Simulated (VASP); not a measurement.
A 63-atom supercell of ZnS (zinc blende) holds Zn vacancy in charge state -1. It is relaxed twice, with the total moment held at 1 and at 3 μB. Level of theory: PBE GGA, VASP's PBE PAW potentials (set 64) (plane waves; VASP). Numerical set-up: PREC = Normal, LREAL = Auto, ISYM = 0, NELECT = 565.0, EDIFF = 1E-5, 400 eV cut-off, 1×1×1 Γ-centred mesh, Gaussian smearing of 0.050 eV, potentials Zn S.

The cell is charged, with a uniform compensating background. The supercell is sampled at Γ alone, which is coarse: total energies, pressure and levels can be off, energies of defects by several tenths of an eV.

Q: Which spin state lies lower, and by how much?

A: The state with 1 μB lies lower, by 1.91 eV. The vacancy's levels hold only one hole in this charge state, so 3 μB takes an electron lifted into the conduction band: the difference mostly reflects the PBE gap, not an exchange splitting on the vacancy. In both runs the smearing fills three near-degenerate vacancy levels fractionally, and the structure stays nearly symmetric, so a Jahn–Teller distortion is left out.

The cell is a supercell with a defect, built from ZnS (zinc blende).
